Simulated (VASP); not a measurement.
# Li2TaO3 (P1) in VASP: relaxation of cell and atoms with PBE

Aim: the relaxation of cell and atoms of Li2TaO3 with PBE.

Program: VASP 6.6.1. These are calculated values, not measurements. Logs are shortened: lines on timing, memory, paths and dates and some standing lists are left out, and cuts for length are marked.

### 1 Starting point

The typed cell holds 12 atoms: a = 5.328 Å, b = 5.351 Å, c = 10.790 Å, α = 149.44°, β = 136.17°, γ = 54.03°.

The cell was built by a generator and needn't be a form met in nature.

### 2 Relaxation of cell and atoms, PBE

Input file INCAR:

```
PREC = Normal
ENCUT = 520
EDIFF = 1E-5
ISMEAR = 0
SIGMA = 0.15
LREAL = Auto
LASPH = T
NELM = 80
ALGO = Fast
ISIF = 3
LWAVE = F
LCHARG = F
GGA = PE
IBRION = 2
NSW = 110
EDIFFG = -0.03
ISYM = 0
KPAR = 8
```

Input file KPOINTS:

```
Automatic mesh
0
Gamma
  8 8 8
```

Input file POSCAR:

```
Li2TaO3
1.0
   -1.4123976700      1.9560876700      4.7503102500
    1.3745360300     -2.0137096100      4.7629836800
    2.9156828200      4.0927359600     -9.5486447000
Li Ta O
4 2 6
Direct
    0.7069595600      0.7000658500      0.0118528400
    0.6358999100      0.6596005100      0.4644771400
    0.3140479700      0.2699467000      0.9789026800
    0.3297727800      0.3664472500      0.5322369100
    0.9719012700      0.0515293200      0.0254163900
    0.0120846200      0.0092779900      0.5316650800
    0.8564505300      0.3893453900      0.2675722800
    0.8545405600      0.3386749000      0.7514946100
    0.1295008400      0.6051335500      0.2142708400
    0.0981422900      0.6014898400      0.7000198100
    0.5021343200      0.0277365500      0.2533044200
    0.5526337000      0.0337026400      0.7879699300
```

Potentials or basis: VASP PAW PBE potentials, release 64 (Li_sv, Ta_pv, O).

On the command line:

```sh
> cat potpaw_PBE.64/Li_sv/POTCAR potpaw_PBE.64/Ta_pv/POTCAR potpaw_PBE.64/O/POTCAR > POTCAR
> mpirun -np 8 vasp_std > vasp.out
```

OUTCAR:

```text
PREC = Normal
   ENCUT = 520
   EDIFF = 1E-5
   ISMEAR = 0
   LREAL = Auto
   LASPH = T
   NELM = 80
   ISIF = 3
   GGA = PE
   IBRION = 2
   NSW = 110
   EDIFFG = -0.03
   ISYM = 0

 ion  position               nearest neighbor table
   1  0.707  0.700  0.012-   9 1.89   8 2.07   7 2.15  12 2.23  11 2.25   5 2.81   5 2.98   6 3.10

   2  0.636  0.660  0.464-   9 1.93  10 2.01   7 2.07  11 2.09   8 2.13   6 2.83   5 2.89   6 2.98

   3  0.314  0.270  0.979-   8 1.99   7 2.05   9 2.08  10 2.12  12 2.21   4 2.57   5 2.75   6 2.77

   4  0.330  0.366  0.532-  10 1.97   8 2.00   7 2.09  12 2.25   3 2.57   6 2.81   5 2.89   6 2.95
                             5 3.04
   5  0.972  0.052  0.025-  12 1.77   7 1.83   9 1.92  11 2.03   8 2.10  10 2.35   6 2.75   3 2.75
                             1 2.81   4 2.89   2 2.89   6 2.93   1 2.98   4 3.04
   6  0.012  0.009  0.532-   7 1.83   8 1.84  10 2.04  12 2.07  11 2.20   9 2.35   5 2.75   3 2.77
                             4 2.81   2 2.83   5 2.93   4 2.95   2 2.98   1 3.10
   7  0.856  0.389  0.268-   5 1.83   6 1.83   3 2.05   2 2.07   4 2.09   1 2.15
   8  0.855  0.339  0.751-   6 1.84   3 1.99   4 2.00   1 2.07   5 2.10   2 2.13
   9  0.130  0.605  0.214-   1 1.89   5 1.92   2 1.93   3 2.08   6 2.35
  10  0.098  0.601  0.700-   4 1.97   2 2.01   6 2.04   3 2.12   5 2.35
  11  0.502  0.028  0.253-   5 2.03   2 2.09   6 2.20   1 2.25
  12  0.553  0.034  0.788-   5 1.77   6 2.07   3 2.21   1 2.23   4 2.25

IMPORTANT INFORMATION: All symmetrisations will be switched off!
NOSYMM: (Re-)initialisation of all symmetry stuff for point group C_1.

----------------------------------------------------------------------------------------

                                     Primitive cell

  volume of cell :     107.8274

  direct lattice vectors                    reciprocal lattice vectors
    -1.412397670  1.956087670  4.750310250    -0.002461683  0.250514238  0.106623628
     1.374536030 -2.013709610  4.762983680     0.353525559 -0.003374971  0.106502605
     2.915682820  4.092735960 -9.548644700     0.175118330  0.122943669  0.001441616

  length of vectors
     5.327907058  5.350737260 10.790195066     0.272271998  0.369235042  0.213971151

  position of ions in fractional coordinates (direct lattice)
     0.706959560  0.700065850  0.011852840
     0.635899910  0.659600510  0.464477140
     0.314047970  0.269946700  0.978902680
     0.329772780  0.366447250  0.532236910
     0.971901270  0.051529320  0.025416390
[... 152 lines left out ...]
  -------------------------------------------------------------------------------------
  Total       27.5191832     15.0859675     20.3414721      0.3808059      1.8909506      1.2959202
  in kB      408.8997794    224.1581355    302.2481950      5.6582870     28.0971014     19.2557128
  external PRESSURE =     311.7687033 kB  Pullay stress =       0.0000000 kB
[... 47 lines left out ...]
 VOLUME and BASIS-vectors are now :
 -----------------------------------------------------------------------------
  energy-cutoff  :      520.00
  volume of cell :      137.40
      direct lattice vectors                 reciprocal lattice vectors
    -1.540912594  2.108672067  5.146289218    -0.002995742  0.235499237  0.096922878
     1.548337078 -2.097526241  5.144340114     0.317861101 -0.004335665  0.096951152
     3.194772550  4.272830500-10.283202791     0.157515969  0.115687989 -0.000238947

 POSITION                                       TOTAL-FORCE (eV/Angst)
 -----------------------------------------------------------------------------------
      0.03664      0.06641      7.07667        -0.068021      0.533322      0.981502
      1.51896      1.97741      1.85748         0.212549      0.213182      1.071848
      3.09596      4.26185     -7.09803         0.230359      0.063474      0.178196
      1.72440      2.19534     -1.92212        -0.142594     -0.317108      0.468274
      1.43847     -1.82621      5.32977         0.386958     -1.301207     -4.568388
      1.74497      2.20312     -4.77497        -2.558722      0.779336     -6.374950
      0.10994      2.09623      3.15735        -0.871235     -0.011920      2.043464
      1.74284      4.28506     -1.85838         0.271339     -0.314322      2.879881
      1.54499     -0.02595      1.68547         0.526238      0.474629     -1.592461
      3.09197      2.01611     -3.54603         2.609848     -0.148106      3.376735
      0.06821      2.13588      0.04191        -0.116995     -0.153370      0.667001
      1.68964      4.06617     -5.16336        -0.479724      0.182090      0.868899
 -----------------------------------------------------------------------------------
    total drift:                               -0.045275     -0.003531     -0.004209
[... 47 lines left out ...]
  FREE ENERGIE OF THE ION-ELECTRON SYSTEM (eV)
  ---------------------------------------------------
  free  energy   TOTEN  =       -88.6522246441 eV

  energy  without entropy=      -88.6180857442  energy(sigma->0) =      -88.63515519

[... ionic steps 4 to 23 ...]

--------------------------------------- Ionic step       24  -------------------------------------------

 number of electron      70.0000009 magnetization

------------------------ aborting loop because EDIFF is reached ----------------------------------------
[... 87 lines left out ...]
--------------------------------------- Ionic step       26  -------------------------------------------

 number of electron      70.0000010 magnetization

 Free energy of the ion-electron system (eV)
  ---------------------------------------------------
  ext. energy  EPLUGINS =         0.00000000
  ---------------------------------------------------
  free energy    TOTEN  =       -89.59599279 eV

  energy without entropy =      -89.56286776  energy(sigma->0) =      -89.57943028

 E-fermi :   6.0858     XC(G=0): -11.1919

 val. band max:        6.0824681914   @ k =   0.5000   0.2500   0.1250
 cond. band min:       6.0862364475   @ k =   0.2500  -0.3750   0.1250
 fundamental gap:      0.0037682561
 Fermi energy:         6.0857619780

 k-point     1 :       0.0000    0.0000    0.0000
  band No.  band energies     occupation
      1     -40.2271      2.00000
      2     -40.1897      2.00000
      3     -40.1879      2.00000
      4     -40.1785      2.00000
      5     -30.7048      2.00000
      6     -30.5271      2.00000
[... 1069 lines left out ...]
     41      10.2427      0.00000
     42      10.6371      0.00000

 [... further k-points ...]
[... 5 lines left out ...]
  --------------------------------------------------------------------------------------
  -------------------------------------------------------------------------------------
  Total       -0.0534934     -0.0019586     -0.0681659      0.0176575      0.0108681      0.0047863
  in kB       -0.7621230     -0.0279037     -0.9711628      0.2515667      0.1548388      0.0681901
  external PRESSURE =      -0.5870632 kB  Pullay stress =       0.0000000 kB
[... 27 lines left out ...]
  FREE ENERGIE OF THE ION-ELECTRON SYSTEM (eV)
  ---------------------------------------------------
  free  energy   TOTEN  =       -89.5959927933 eV

  energy  without entropy=      -89.5628677600  energy(sigma->0) =      -89.57943028

 reached required accuracy - stopping structural energy minimisation
```

OSZICAR:

```text
N       E                     dE             d eps       ncg     rms          rms(c)
DAV:   1     0.694466780280E+03    0.69447E+03   -0.37401E+04 21840   0.183E+03
DAV:   2    -0.377048660586E+02   -0.73217E+03   -0.71565E+03 26230   0.508E+02
DAV:   3    -0.944549177478E+02   -0.56750E+02   -0.56383E+02 30558   0.132E+02
[... 419 lines left out ...]
RMM:   2    -0.895958847145E+02   -0.53859E-03   -0.68665E-03 26672   0.537E-01    0.544E-02
RMM:   3    -0.895959625301E+02   -0.77816E-04   -0.11674E-03 29709   0.217E-01    0.222E-02
RMM:   4    -0.895959800831E+02   -0.17553E-04   -0.27691E-04 32252   0.966E-02    0.110E-02
RMM:   5    -0.895959915080E+02   -0.11425E-04   -0.14612E-04 28397   0.560E-02    0.871E-03
RMM:   6    -0.895959927933E+02   -0.12853E-05   -0.24606E-05 17186   0.366E-02
  26 F= -.89595993E+02 E0= -.89579430E+02  d E =-.184385E-03
```

Run time: 54 min. Hardware: 8 MPI ranks of AMD EPYC 9R45 (Zen 5), shared host; peak memory 0.77 GiB.

The run converged, but some of its settings lie outside the range that counts as converged, so its numbers aren't taken as properties of the crystal.

What came out:

| Quantity | Value |
| --- | --- |
| Free energy | -89.5960 eV |
| Relaxed volume | 9.37 Å³/atom |
| Relaxed cell | a = 5.414 Å, b = 5.414 Å, c = 10.830 Å, α = 148.94°, β = 136.29°, γ = 54.59° |
| Space group after relaxing (to 0.05 Å) | Immm (No. 71) |
| Energy gained by relaxing | 412.3 meV/atom |
| Ionic steps | 26 |
| Largest force after relaxing | 0.017 eV/Å |
| Band gap on the k mesh | none (metal or under the smearing width) |

Caveat: the cutoff is under 1.25 times the usual one of these potentials, so pressure, stress and relaxed cells hold a basis-set (Pulay) error.
